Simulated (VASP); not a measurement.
Relaxed, unreconstructed slabs of NaI (rock salt). Level of theory: PBEsol GGA, VASP's PBE PAW potentials (set 64) (plane waves; VASP).

Slab and bulk use different k-meshes, so the surface energy is good to a few per cent at best.

Order the faces (110) [8 atoms], (100) [8 atoms] by surface energy, lowest first.

(100) [8 atoms] (0.12 J/m²), (110) [8 atoms] (0.22 J/m²)

Runs of the series that failed, ran out of time, didn't relax or are held back are left out, and each face is given by its thickest slab.

The cell is a thin slab with vacuum, built from NaI (rock salt).
